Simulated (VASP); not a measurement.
# C64N (a cell with a defect) in VASP: settings compared, part 2 of 2

VASP 6.6.1. Earlier steps stand in the parts before.

## (3) Single point, r2SCAN

File POSCAR:

```
C64N
1.0
    7.1076060000      0.0000000000      0.0000000000
    0.0000000000      7.1076060000      0.0000000000
    0.0000000000      0.0000000000      7.1076060000
C N
64 1
Direct
    0.9998860000      0.0004630000      0.9996650000
    0.9997410000      0.0016980000      0.4989760000
    0.9995070000      0.5007180000      0.9994410000
    0.0000990000      0.5004160000      0.4998050000
    0.4995810000      0.0008230000      0.9998400000
    0.4997780000      0.0001400000      0.4997640000
    0.4998940000      0.5002550000      0.0001460000
    0.5017840000      0.4160450000      0.5021100000
    0.1243830000      0.1269270000      0.1245020000
    0.1224640000      0.1246000000      0.6259730000
    0.1251390000      0.6266030000      0.1252720000
    0.1278260000      0.6248930000      0.6220470000
    0.6255270000      0.1226310000      0.1208450000
    0.6277330000      0.1192910000      0.6281120000
    0.6230760000      0.6257790000      0.1259250000
    0.6263660000      0.6531720000      0.6339550000
    0.2493820000      0.2511290000      0.0005580000
    0.2463510000      0.2418580000      0.4977120000
    0.2493910000      0.7505040000      0.9984980000
    0.2426970000      0.7613510000      0.4971440000
    0.7505980000      0.2508640000      0.9994670000
    0.7553380000      0.2397480000      0.5006620000
    0.7498390000      0.7499510000      0.0009190000
    0.7552810000      0.7593710000      0.5005020000
    0.3762790000      0.3756790000      0.1254890000
    0.3752910000      0.3491790000      0.6383580000
    0.3742800000      0.8801300000      0.1194720000
    0.3726580000      0.8807410000      0.6269840000
    0.8747230000      0.3763680000      0.1257090000
    0.8734710000      0.3758620000      0.6230620000
    0.8752110000      0.8749970000      0.1246540000
    0.8792070000      0.8781250000      0.6260360000
    0.2471190000      0.9999590000      0.2470630000
    0.2480030000      0.0014390000      0.7515090000
    0.2532220000      0.5034730000      0.2519240000
    0.2549470000      0.4985660000      0.7473930000
    0.7516470000      0.0013160000      0.2479010000
    0.7525610000      0.9988870000      0.7523290000
    0.7458440000      0.4983290000      0.2531040000
    0.7452760000      0.5009290000      0.7465700000
    0.3729540000      0.1199920000      0.3720110000
    0.3745610000      0.1219850000      0.8799110000
    0.3696980000      0.6567590000      0.3637040000
    0.3766960000      0.6259970000      0.8749110000
    0.8784570000      0.1237670000      0.3742680000
    0.8758550000      0.1265020000      0.8754200000
    0.8728460000      0.6248090000      0.3772490000
    0.8741340000      0.6260950000      0.8738130000
    0.0010510000      0.2517550000      0.2497970000
    0.9991270000      0.2517760000      0.7498090000
    0.9978510000      0.7501190000      0.2499160000
    0.0017630000      0.7494230000      0.7491060000
    0.4980670000      0.2385320000      0.2418920000
    0.5017870000      0.2366260000      0.7594770000
    0.4990920000      0.7626920000      0.2399740000
    0.5000040000      0.7615980000      0.7587930000
    0.1273420000      0.3771490000      0.3766360000
    0.1257440000      0.3765030000      0.8745250000
    0.1199280000      0.8797160000      0.3740100000
    0.1245930000      0.8750150000      0.8748900000
    0.6294940000      0.3486020000      0.3665520000
    0.6239440000      0.3746960000      0.8754730000
    0.6268370000      0.8805880000      0.3725440000
    0.6256900000      0.8791320000      0.8800420000
    0.4943710000      0.5925950000      0.4980250000
```

File INCAR.step1:

```
PREC = Accurate
ENCUT = 520
ISMEAR = -1
SIGMA = 0.05
LREAL = Auto
LASPH = True
NELM = 80
NELECT = 260.0
ISYM = 0
NBANDS = 168
GGA = PE
ALGO = Normal
EDIFF = 1E-4
LWAVE = True
LCHARG = False
```

File INCAR.step2:

```
PREC = Accurate
ENCUT = 520
EDIFF = 1E-6
ISMEAR = -1
SIGMA = 0.05
LREAL = Auto
LASPH = True
NELM = 80
ALGO = Normal
ISIF = 2
LWAVE = False
LCHARG = True
METAGGA = R2SCAN
LMIXTAU = True
LELF = True
LVHAR = True
NELECT = 260.0
ISYM = 0
NBANDS = 168
ISTART = 1
```

File KPOINTS:

```
Automatic mesh
0
Gamma
  1 1 1
  0.25 0.25 0.25
```

Potentials or basis: VASP PAW PBE potentials, release 64 (C, N).

Launch:

```sh
> cat potpaw_PBE.64/C/POTCAR potpaw_PBE.64/N/POTCAR > POTCAR
> cp INCAR.step1 INCAR
> mpirun -np 1 vasp_std > vasp.out
> cp INCAR.step2 INCAR
> mpirun -np 1 vasp_std > vasp.out
```

OUTCAR:

```text
PREC = Accurate
   ENCUT = 520
   EDIFF = 1E-6
   ISMEAR = -1
   LREAL = Auto
   LASPH = True
   NELM = 80
   ISIF = 2
   METAGGA = R2SCAN
   NELECT = 260.0
   ISYM = 0
   ISTART = 1

 ion  position               nearest neighbor table
   1  1.000  0.000  1.000-  46 1.54  60 1.54  31 1.54   9 1.54
   2  1.000  0.002  0.499-  59 1.51  45 1.51  32 1.52  10 1.53
   3  1.000  0.501  0.999-  58 1.54  29 1.54  48 1.54  11 1.55
   4  0.000  0.500  0.500-  57 1.53  47 1.54  30 1.54  12 1.54
   5  0.500  0.001  1.000-  27 1.50  42 1.50  64 1.51  13 1.51
   6  0.500  0.000  0.500-  28 1.53  63 1.53  41 1.54  14 1.54
   7  0.500  0.500  0.000-  25 1.53  44 1.54  62 1.54  15 1.54
   8  0.502  0.416  0.502-  65 1.26  26 1.40  61 1.41
   9  0.124  0.127  0.125-  33 1.53  17 1.53  49 1.53   1 1.54
  10  0.122  0.125  0.626-  18 1.52   2 1.53  34 1.54  50 1.54
  11  0.125  0.627  0.125-  19 1.54  51 1.54   3 1.55  35 1.55
  12  0.128  0.625  0.622-   4 1.54  20 1.55  52 1.55  36 1.55
  13  0.626  0.123  0.121-  53 1.50   5 1.51  37 1.54  21 1.54
  14  0.628  0.119  0.628-  38 1.52  54 1.54  22 1.54   6 1.54
[... 48 lines left out ...]
  63  0.627  0.881  0.373-  37 1.52   6 1.53  24 1.55  55 1.55
  64  0.626  0.879  0.880-  56 1.50   5 1.51  23 1.54  38 1.54
  65  0.494  0.593  0.498-   8 1.26  43 1.38  16 1.41

IMPORTANT INFORMATION: All symmetrisations will be switched off!
NOSYMM: (Re-)initialisation of all symmetry stuff for point group C_1.

----------------------------------------------------------------------------------------

                                     Primitive cell

  volume of cell :     359.0625

  direct lattice vectors                    reciprocal lattice vectors
     7.107606000  0.000000000  0.000000000     0.140694349  0.000000000  0.000000000
     0.000000000  7.107606000  0.000000000     0.000000000  0.140694349  0.000000000
     0.000000000  0.000000000  7.107606000     0.000000000  0.000000000  0.140694349

  length of vectors
[... 211 lines left out ...]
   LORBIT       =      0    0 simple, 1 ext, 2 COOP (PROOUT), +10 PAW based schemes
   METAGGA = R2SCAN    functional components
   LHFCALC =     F    Hartree Fock is set to
   AEXX    =    0.0000 exact exchange contribution
   IVDW    =     0    specifies the selected vdW correction
   LEPSILON=     F    determine dielectric tensor
   LRPA    =     F    only Hartree local field effects (RPA)
 non-spin polarized calculation
  energy-cutoff  :      520.00
  volume of cell :      359.06
 maximum number of plane-waves:      9651
 NGX is ok and might be reduce to    54
   NGX = 27   NGY = 27   NGZ = 27

 number of electron     259.9999994 magnetization

 Free energy of the ion-electron system (eV)
  ---------------------------------------------------
  ext. energy  EPLUGINS =         0.00000000
  ---------------------------------------------------
  free energy    TOTEN  =      -638.42108205 eV

  energy without entropy =     -638.42105687  energy(sigma->0) =     -638.42106946

 E-fermi :  10.5618     XC(G=0): -14.3797

 val. band max:       10.0183756836   @ k =   0.2500  -0.2500   0.2500
 cond. band min:      11.0995098446   @ k =   0.2500  -0.2500   0.2500
 fundamental gap:      1.0811341610
 Fermi energy:        10.5618129723

 k-point     1 :       0.2500    0.2500    0.2500
  band No.  band energies     occupation
      1     -14.0443      2.00000
      2     -12.1723      2.00000
      3     -11.4020      2.00000
      4     -11.2600      2.00000
      5     -10.6296      2.00000
      6     -10.1855      2.00000
[... 569 lines left out ...]
    141      16.4530      0.00000
    142      16.7139      0.00000
 [bands above 142 left out]

------------------------ aborting loop because EDIFF is reached ----------------------------------------

  FORCE on cell =-STRESS in cart. coord.  units (eV):
  Direction    XX          YY          ZZ          XY          YZ          ZX
  --------------------------------------------------------------------------------------
  -------------------------------------------------------------------------------------
  Total        2.0908204     49.3021719     14.0882745     -2.9918098     -2.4036904      1.6722565
  in kB        9.3294763    219.9918533     62.8634700    -13.3497929    -10.7255377      7.4617971
  external PRESSURE =      97.3949332 kB  Pullay stress =       0.0000000 kB

 VOLUME and BASIS-vectors are now :
 -----------------------------------------------------------------------------
  energy-cutoff  :      520.00
  volume of cell :      359.06
      direct lattice vectors                 reciprocal lattice vectors
     7.107606000  0.000000000  0.000000000     0.140694349  0.000000000  0.000000000
     0.000000000  7.107606000  0.000000000     0.000000000  0.140694349  0.000000000
     0.000000000  0.000000000  7.107606000     0.000000000  0.000000000  0.140694349

 POSITION                                       TOTAL-FORCE (eV/Angst)
 -----------------------------------------------------------------------------------
      7.10680      0.00329      7.10522         0.044429      0.059858      0.065989
      7.10577      0.01207      3.54652         0.062682      0.048372      0.328317
      7.10410      3.55891      7.10363         0.091163      0.073112      0.090506
      0.00070      3.55676      3.55242         0.036776      0.059398      0.062123
      3.55082      0.00585      7.10647         0.101463      0.055026      0.073092
      3.55223      0.00100      3.55213         0.085283      0.040429      0.082840
[... 57 lines left out ...]
      4.44716      6.24852      6.25499        -0.146692     -0.064633     -0.036341
      3.51379      4.21193      3.53977         0.580688     -0.313969      0.604578
 -----------------------------------------------------------------------------------
    total drift:                               -0.012840     -0.073900      0.009559

  FREE ENERGIE OF THE ION-ELECTRON SYSTEM (eV)
  ---------------------------------------------------
  free  energy   TOTEN  =      -638.4210820495 eV

  energy  without entropy=     -638.4210568655  energy(sigma->0) =     -638.42106946
```

OSZICAR.step1:

```text
N       E                     dE             d eps       ncg     rms          rms(c)
DAV:   1     0.883727237359E+03    0.88373E+03   -0.14102E+05  1344   0.153E+03
DAV:   2    -0.541664203463E+03   -0.14254E+04   -0.13667E+04  1656   0.298E+02
DAV:   3    -0.611503271364E+03   -0.69839E+02   -0.69250E+02  1648   0.641E+01
DAV:   4    -0.612874873480E+03   -0.13716E+01   -0.13669E+01  1680   0.906E+00
DAV:   5    -0.612904801325E+03   -0.29928E-01   -0.29883E-01  1632   0.133E+00    0.333E+01
DAV:   6    -0.595962693519E+03    0.16942E+02   -0.13987E+01  1544   0.918E+00    0.196E+01
DAV:   7    -0.590437721165E+03    0.55250E+01   -0.13280E+01  1544   0.888E+00    0.524E+00
DAV:   8    -0.590510446860E+03   -0.72726E-01   -0.58126E-01  1688   0.197E+00    0.248E+00
DAV:   9    -0.590511886333E+03   -0.14395E-02   -0.97676E-02  1616   0.981E-01    0.324E-01
DAV:  10    -0.590511401733E+03    0.48460E-03   -0.22306E-02  1600   0.425E-01    0.169E-01
DAV:  11    -0.590511725968E+03   -0.32423E-03   -0.29460E-03  1664   0.146E-01    0.713E-02
DAV:  12    -0.590511795653E+03   -0.69685E-04   -0.33164E-04  1192   0.506E-02
   1 F= -.59051180E+03 E0= -.59051160E+03  d E =-.390956E-03
```

Run time: 28 min. Hardware: 1 thread of Intel Xeon Platinum 8259CL at 2.50GHz (Skylake/Cascade Lake), shared host; peak memory 0.5 GiB.

Results:

```
Free energy   : -638.4211 eV
Largest force : 0.895 eV/Å
```

Forces in eV/Å, atoms in the order of the input:
```
C    0.044  0.060  0.066
C    0.063  0.048  0.328
C    0.091  0.073  0.091
C    0.037  0.059  0.062
C    0.101  0.055  0.073
C    0.085  0.040  0.083
C    0.069  0.079  0.052
C   -0.136  0.410 -0.232
C   -0.049 -0.063 -0.064
C   -0.049 -0.049 -0.253
C   -0.082 -0.069 -0.079
C   -0.086 -0.052 -0.060
C   -0.097 -0.035 -0.035
C   -0.025 -0.117 -0.048
C   -0.050 -0.073 -0.092
C   -0.006  0.235 -0.577
C    0.053  0.074  0.067
C    0.041 -0.052  0.339
C    0.074  0.088  0.045
C   -0.002  0.083  0.067
C    0.069  0.081  0.074
C    0.114  0.035  0.128
C    0.073  0.076  0.041
C    0.036  0.038  0.361
C   -0.041 -0.037 -0.084
C   -0.191 -0.133 -0.573
C    0.001 -0.131 -0.047
C   -0.057 -0.015 -0.062
C   -0.061 -0.077 -0.072
C   -0.004 -0.056 -0.078
C   -0.064 -0.075 -0.067
C   -0.013 -0.036 -0.307
C    0.061  0.050  0.080
C    0.056  0.054  0.070
C    0.037  0.013 -0.001
C    0.005  0.078  0.059
C    0.056  0.060  0.063
C    0.050  0.072  0.047
C    0.017  0.081  0.020
C    0.068  0.066  0.097
C   -0.105 -0.010 -0.070
C    0.008 -0.049 -0.091
C   -0.065 -0.167 -0.019
C   -0.036 -0.059 -0.070
C   -0.056 -0.069 -0.078
C   -0.060 -0.060 -0.063
C   -0.057 -0.048 -0.022
C   -0.071 -0.107 -0.062
C    0.071  0.082  0.058
C    0.067  0.053  0.071
C    0.031  0.067  0.057
C    0.010  0.088  0.068
C    0.206  0.063  0.146
C    0.021  0.118  0.083
C   -0.072  0.010  0.094
C    0.054 -0.010  0.017
C   -0.068 -0.069 -0.029
C   -0.086 -0.068 -0.063
C   -0.057 -0.122 -0.082
C   -0.059 -0.087 -0.060
C   -0.314  0.007  0.054
C   -0.057 -0.092 -0.015
C   -0.032 -0.035 -0.077
C   -0.147 -0.065 -0.036
N    0.581 -0.314  0.605
```

Levels at points of the mesh, in eV from the Fermi level:
| k point | band 126 | band 127 | band 128 | band 129 | band 130 | band 131 | band 132 | band 133 | band 134 | band 135 |
| --- | --- | --- | --- | --- | --- | --- | --- | --- | --- | --- |
| (0.25, 0.25, 0.25) | -2.54 | -2.37 | -1.55 | -1.27 | -0.57 | 0.60 | 4.33 | 4.54 | 4.84 | 4.89 |

Caveat: the k points lie up to 0.88 Å⁻¹ apart; the cell carries a net charge on a neutralising background, which shifts energy and pressure; the cell is charged against a uniform background, so pressure and absolute levels hang on convention; the PAW data sets were made with another functional, which shifts forces and pressure a little.
